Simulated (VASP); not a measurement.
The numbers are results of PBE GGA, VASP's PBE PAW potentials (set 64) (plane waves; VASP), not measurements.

VASP input:

### INCAR
```
! general
SYSTEM  =ZrS2
PREC    =Accurate
ENCUT   =300
LREAL   =F
LASPH   =T

! electronic loop
EDIFF   =1E-8
NELM    =100
ALGO    =Normal
LMAXMIX =4

! smearing
ISMEAR  =0
SIGMA   =0.01

! functional
GGA     =PE

! ions
IBRION  =8
NSW     =1
ISIF    =2

! output
LWAVE   =F
LCHARG  =F

! other
LEPSILON=T
```

### KPOINTS
```
kpoints
0
Gamma
8 8 5
```

File POSCAR:
```
ZrS2
1
    3.7648380000     0.0000000000     0.0000000000
   -1.8824190000     3.2604460000     0.0000000000
    0.0000000000     0.0000000000     6.1612970000
Zr S
1 2
Direct
  0.0000000000   0.0000000000   0.0000000000
  0.6666670000   0.3333330000   0.7620900000
  0.3333330000   0.6666670000   0.2379100000
```

POTCAR, in this order: Zr_sv S (PBE.64 set). Program: vasp_std.

At this cut-off the stress carries a Pulay error, which pulls relaxed volumes low.

Question: Predict the energy per atom (σ→0), pressure, largest force.

Answer: 
```
Quantity                        Value
---------------------  --------------
energy per atom (σ→0)  -7.122 eV/atom
pressure                    -4.51 GPa
largest force              0.553 eV/Å
```

The structure is a computed database's layered ZrS2 entry (P-3m1) with its cell scaled away from the entry's own size, so the pressure and forces are not those of the equilibrium crystal; how it stands against other phases isn't given here. The cell was not relaxed at this level. The run is one of a series of settings (EDIFF = 1E-8, IBRION = 8, LEPSILON = .TRUE., NSW = 1 against the base run), some of them coarse on purpose.
